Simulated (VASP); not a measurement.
The system is HfTaN3.

```
Hf Ta N
1.0
     2.74501    1.61107    4.91524
    -2.70652    1.51331    4.92526
    -0.06542   -3.07947    4.90579
Hf Ta N
2 2 6
Direct
  0.70340 0.71714 0.72590
  0.23017 0.20281 0.20085
  0.50487 0.49800 0.50141
  0.99828 0.00474 0.98932
  0.78501 0.40181 0.12683
  0.11766 0.81881 0.39007
  0.40097 0.12245 0.79616
  0.88014 0.30085 0.63906
  0.60904 0.90370 0.31693
  0.29578 0.63167 0.88180
```

The cell was built by a generator and needn't be a form met in nature.

```yaml
Program: VASP 6.6.1
Task: relaxation of cell and atoms
Functional: PBE
Potentials_or_basis: VASP PAW PBE potentials, release 64 (Hf_pv, Ta_pv, N)
Cutoff: 520 eV
k_mesh: 4 × 4 × 4
Occupations: gaussian, width 0.05 eV
Spin: no spin polarisation
```

At the start: pressure -3.3 GPa; volume 12.43 Å³/atom.

Question: Where does the relaxation end?

Answer: Over 22 steps the energy falls by 61.8 meV/atom and the volume is 12.18 Å³/atom (-2.0 %); space group R3c (No. 161, to 0.05 Å).

Step by step:
```csv
step,energy change (eV),largest force (eV/Å),pressure (GPa),volume (Å³)
1,0.0000,1.8478,-3.31,124.34
2,-0.3761,1.8763,6.19,119.65
3,-0.4923,0.9472,2.00,121.14
4,-0.5845,0.3455,-2.11,122.99
5,-0.5857,0.3288,-1.74,122.79
6,-0.5975,0.3039,1.98,121.07
7,-0.6028,0.2382,0.61,121.67
8,-0.6104,0.1198,-0.19,121.96
9,-0.6106,0.1330,-0.31,122.00
10,-0.6138,0.0813,0.11,121.76
11,-0.6138,0.0827,0.18,121.74
12,-0.6151,0.0680,-0.11,121.87
13,-0.6153,0.0710,-0.26,121.93
14,-0.6163,0.0537,0.05,121.76
15,-0.6164,0.0585,0.20,121.70
16,-0.6171,0.0395,0.02,121.80
17,-0.6172,0.0483,-0.10,121.84
18,-0.6177,0.0301,0.00,121.78
19,-0.6177,0.0410,0.06,121.75
20,-0.6180,0.0334,0.04,121.77
21,-0.6180,0.0366,0.02,121.78
22,-0.6181,0.0168,-0.04,121.81
```

Final structure:
```yaml
crystal:
  lattice:
    - [2.69480, 1.55673, 4.83382]
    - [-2.69925, 1.55563, 4.83701]
    - [-0.00350, -3.11413, 4.83539]
  atoms:
    - { symbol: Hf, position: [0.71087, 0.71819, 0.71486] }
    - { symbol: Hf, position: [0.21097, 0.21786, 0.21493] }
    - { symbol: Ta, position: [0.49548, 0.50259, 0.49905] }
    - { symbol: Ta, position: [0.99537, 0.00246, 0.99916] }
    - { symbol: N, position: [0.78815, 0.40180, 0.12897] }
    - { symbol: N, position: [0.12445, 0.79629, 0.39864] }
    - { symbol: N, position: [0.39374, 0.13241, 0.79267] }
    - { symbol: N, position: [0.89366, 0.29627, 0.62888] }
    - { symbol: N, position: [0.62456, 0.90168, 0.29270] }
    - { symbol: N, position: [0.28805, 0.63242, 0.89846] }
```

The PBE cell relaxation behind this (10 atoms in its input) needed 8.3 min (wall time) on 2 MPI ranks of Intel Xeon Platinum 8488C (Sapphire Rapids). Command: `mpirun -np 2 vasp_std > vasp.out`. The host was shared with other jobs.
